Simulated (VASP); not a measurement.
Computed with PBEsol GGA, VASP's PBE PAW potentials (set 64) (plane waves; VASP).

Input for VASP

KPOINTS:
```
Automatic mesh
0
Gamma
5 5 3
0 0 0
```

INCAR:
```
SYSTEM = Sm2SO2
PREC = Accurate
ENCUT = 400
EDIFF = 1E-6
NELM = 100
ALGO = Normal
LREAL = .FALSE.
LASPH = .TRUE.
ISMEAR = -1
SIGMA = 0.02
GGA = PS
LMAXMIX = 6
LWAVE = .FALSE.
LCHARG = .FALSE.
ISIF = 2
ISPIN = 2
LORBIT = 11
```

### POSCAR
```
Sm2SO2
1
    3.9023390000     0.0000000000     0.0000000000
   -1.9511700000     3.3795250000     0.0000000000
    0.0000000000     0.0000000000     6.7322030000
Sm S O
2 1 2
Direct
  0.3333330000   0.6666670000   0.2814200000
  0.6666670000   0.3333330000   0.7185800000
  0.0000000000   0.0000000000   0.0000000000
  0.3333330000   0.6666670000   0.6293000000
  0.6666670000   0.3333330000   0.3707000000
```

POTCAR, in this order: Sm S O (PBE.64 set). Program: vasp_std. The INCAR's line for the spin-polarised start is left out here.

What VASP printed:

**OSZICAR**
```
       N       E                     dE             d eps       ncg     rms          rms(c)
DAV:   1     0.407793563518E+03    0.40779E+03   -0.16192E+04  2352   0.442E+03
DAV:   2     0.718511312786E+02   -0.33594E+03   -0.29299E+03  2233   0.413E+02
DAV:   3    -0.355255316749E+02   -0.10738E+03   -0.10095E+03  2690   0.244E+02
DAV:   4    -0.485124281740E+02   -0.12987E+02   -0.12804E+02  2975   0.849E+01
DAV:   5    -0.503167845113E+02   -0.18044E+01   -0.17295E+01  3298   0.287E+01    0.530E+01
DAV:   6    -0.575007690851E+02   -0.71840E+01   -0.67077E+01  2509   0.146E+02    0.295E+02
DAV:   7    -0.607135958058E+02   -0.32128E+01   -0.14471E+01  3160   0.263E+01    0.270E+02
DAV:   8    -0.600466693822E+02    0.66693E+00   -0.20281E+00  3216   0.106E+01    0.178E+02
DAV:   9    -0.483517729520E+02    0.11695E+02   -0.50514E+01  2161   0.252E+02    0.719E+01
DAV:  10    -0.492030696597E+02   -0.85130E+00   -0.14202E+01  3116   0.227E+01    0.346E+01
DAV:  11    -0.488546653265E+02    0.34840E+00   -0.14984E+00  2951   0.135E+01    0.266E+01
DAV:  12    -0.484927376146E+02    0.36193E+00   -0.76384E-01  2818   0.169E+01    0.257E+01
DAV:  13    -0.485536311407E+02   -0.60894E-01   -0.38503E-01  3045   0.353E+00    0.260E+01
DAV:  14    -0.485689862431E+02   -0.15355E-01   -0.16267E-02  3360   0.127E+00    0.254E+01
DAV:  15    -0.485861403635E+02   -0.17154E-01   -0.57968E-03  3205   0.142E+00    0.265E+01
DAV:  16    -0.485308620177E+02    0.55278E-01   -0.20537E-02  2950   0.269E+00    0.250E+01
DAV:  17    -0.483373856484E+02    0.19348E+00   -0.36721E-01  2850   0.137E+01    0.236E+01
DAV:  18    -0.483648321547E+02   -0.27447E-01   -0.10154E-01  3100   0.324E+00    0.239E+01
DAV:  19    -0.483823676923E+02   -0.17536E-01   -0.35884E-02  3259   0.505E+00    0.230E+01
DAV:  20    -0.483845161679E+02   -0.21485E-02   -0.22345E-02  3224   0.212E+00    0.217E+01
DAV:  21    -0.483637160178E+02    0.20800E-01   -0.30644E-02  3141   0.217E+00    0.196E+01
DAV:  22    -0.483598855216E+02    0.38305E-02   -0.52419E-03  3048   0.697E-01    0.183E+01
DAV:  23    -0.483507222536E+02    0.91633E-02   -0.46130E-03  3132   0.141E+00    0.165E+01
DAV:  24    -0.483462690526E+02    0.44532E-02   -0.52433E-03  2752   0.439E-01    0.146E+01
DAV:  25    -0.483442485509E+02    0.20205E-02   -0.87989E-04  3344   0.355E-01    0.139E+01
DAV:  26    -0.483440346895E+02    0.21386E-03   -0.52202E-04  3232   0.179E-01    0.134E+01
DAV:  27    -0.483416839693E+02    0.23507E-02   -0.67117E-03  2872   0.132E+00    0.114E+01
DAV:  28    -0.483356445853E+02    0.60394E-02   -0.12882E-02  3111   0.133E+00    0.927E+00
DAV:  29    -0.483353341331E+02    0.31045E-03   -0.38750E-03  3136   0.457E-01    0.873E+00
DAV:  30    -0.483354840199E+02   -0.14989E-03   -0.86317E-04  3194   0.482E-01    0.867E+00
DAV:  31    -0.483357882413E+02   -0.30422E-03   -0.80551E-04  3357   0.254E-01    0.841E+00
DAV:  32    -0.483351737513E+02    0.61449E-03   -0.84188E-04  3048   0.314E-01    0.882E+00
DAV:  33    -0.483347982085E+02    0.37554E-03   -0.96113E-04  3144   0.419E-01    0.934E+00
DAV:  34    -0.483348779346E+02   -0.79726E-04   -0.48873E-04  3154   0.220E-01    0.962E+00
DAV:  35    -0.483351919714E+02   -0.31404E-03   -0.20774E-04  3188   0.332E-01    0.955E+00
DAV:  36    -0.483350991855E+02    0.92786E-04   -0.16762E-04  3117   0.157E-01    0.990E+00
DAV:  37    -0.483350187237E+02    0.80462E-04   -0.13965E-04  3074   0.255E-01    0.101E+01
DAV:  38    -0.483350143311E+02    0.43926E-05   -0.37921E-05  3056   0.664E-02    0.104E+01
DAV:  39    -0.483350115651E+02    0.27660E-05   -0.99706E-06  2272   0.154E-02    0.104E+01
DAV:  40    -0.483350124556E+02   -0.89050E-06   -0.41147E-07  1008   0.165E-02
   1 F= -.48335012E+02 E0= -.48326091E+02  d E =-.178436E-01  mag=     9.9941
```

### OUTCAR
```
------------------------ aborting loop because EDIFF is reached ----------------------------------------
  FORCE on cell =-STRESS in cart. coord.  units (eV):
  Direction    XX          YY          ZZ          XY          YZ          ZX
  --------------------------------------------------------------------------------------
  Total       -3.8927393     -3.8927400     -4.0136882      0.0000006     -0.0000000      0.0000000
  in kB      -70.2470426    -70.2470547    -72.4296445      0.0000104     -0.0000000      0.0000000
  external PRESSURE =     -70.9745806 kB  Pullay stress =       0.0000000 kB
  volume of cell :       88.78
      direct lattice vectors                 reciprocal lattice vectors
     3.902339000  0.000000000  0.000000000     0.256256568  0.147949824  0.000000000
    -1.951170000  3.379525000  0.000000000     0.000000000  0.295899572  0.000000000
     0.000000000  0.000000000  6.732203000     0.000000000  0.000000000  0.148539787
 POSITION                                       TOTAL-FORCE (eV/Angst)
 -----------------------------------------------------------------------------------
     -0.00000      2.25302      1.89458         0.000000     -0.000000      0.102678
      1.95117      1.12651      4.83763        -0.000000      0.000000     -0.102678
      0.00000      0.00000      0.00000         0.000000      0.000000      0.000000
     -0.00000      2.25302      4.23658         0.000000      0.000000     -0.063277
      1.95117      1.12651      2.49563        -0.000000      0.000000      0.063277
 -----------------------------------------------------------------------------------
    total drift:                                0.000000     -0.000000      0.000000
  FREE ENERGIE OF THE ION-ELECTRON SYSTEM (eV)
  ---------------------------------------------------
  free  energy   TOTEN  =       -48.3350124556 eV

  energy  without entropy=      -48.3171688821  energy(sigma->0) =      -48.32609067

 total charge

# of ion       s       p       d       f       tot
--------------------------------------------------
    1        2.023   5.650   0.520   5.279  13.472
    2        2.023   5.650   0.520   5.279  13.472
    3        1.319   2.402   0.000   0.000   3.721
    4        1.588   3.421   0.000   0.000   5.009
    5        1.588   3.421   0.000   0.000   5.009
--------------------------------------------------
tot          8.541  20.544   1.041  10.558  40.683

 magnetization (x)

# of ion       s       p       d       f       tot
--------------------------------------------------
    1       -0.014  -0.083   0.057   5.111   5.072
    2       -0.014  -0.083   0.057   5.111   5.072
    3       -0.007  -0.150   0.000   0.000  -0.157
    4       -0.005  -0.152   0.000   0.000  -0.157
    5       -0.005  -0.152   0.000   0.000  -0.157
--------------------------------------------------
tot         -0.045  -0.619   0.113  10.223   9.672
```
(Selected blocks of OUTCAR.)

**OUTCAR**
```
 val. band max:        3.1269280709   @ k =   0.4000   0.2000   0.3333

 cond. band min:       3.1367858440   @ k =   0.4000   0.0000   0.3333


 Fermi energy:         3.1283627300

 spin component 1

 k-point     1 :       0.0000    0.0000    0.0000
  band No.  band energies     occupation
      1     -36.1013      1.00000
      2     -36.0429      1.00000
      3     -16.7003      1.00000
      4     -15.4249      1.00000
      5     -15.4248      1.00000
      6     -15.3533      1.00000
      7     -15.3214      1.00000
      8     -15.3213      1.00000
      9     -13.6842      1.00000
     10     -13.0573      1.00000
     11      -8.1317      1.00000
     12      -0.5125      1.00000
     13      -0.5125      1.00000
     14      -0.3760      1.00000
     15      -0.3021      1.00000
     16      -0.2279      1.00000
     17      -0.2278      1.00000
     18       1.8520      1.00000
     19       1.9860      1.00000
     20       1.9861      1.00000
     21       2.7425      1.00000
     22       2.7425      1.00000
     23       2.8211      1.00000
     24       2.8264      1.00000
     25       2.8858      0.99999
     26       2.9024      0.99999
     27       2.9024      0.99999
     28       2.9552      0.99983
     29       2.9552      0.99983
     30       3.0091      0.99744
     31       3.3108      0.00011
     32       3.5341      0.00000
     33       3.5341      0.00000
     34       3.5570      0.00000
     35       6.2553      0.00000

 k-point     2 :       0.2000    0.0000    0.0000
  band No.  band energies     occupation
      1     -36.0838      1.00000
      2     -36.0352      1.00000
      3     -16.7477      1.00000
      4     -16.0526      1.00000
      5     -15.5865      1.00000
      6     -15.4835      1.00000
      7     -15.3546      1.00000
      8     -15.3379      1.00000
      9     -13.1282      1.00000
     10     -12.6645      1.00000
     11      -8.1148      1.00000
...
```

At this cut-off the stress carries a Pulay error, which pulls relaxed volumes low. The run has a spin-polarised start. Other spin orders were not tried in this run. The loop stopped on the energy criterion while the density residual rms(c) was still about 1, so the density is not fully self-consistent and the forces, stress and band energies are rough.

The structure comes from a computed database's Sm2SO2 entry; how it stands against other phases isn't given here. The cell was not relaxed at this level. The Sm 4f electrons are in the valence, with no Hubbard U and no spin–orbit coupling. Plain PBEsol leaves partly filled 4f bands at the Fermi level, so this run gives a metal, while the real compound is an insulator. The band edges printed by VASP are therefore not a true gap, and the stress and forces belong to this metallic 4f state. The k-mesh is coarse (spacing up to 0.37 per Å, 2π included), so the numbers may not be converged in it.
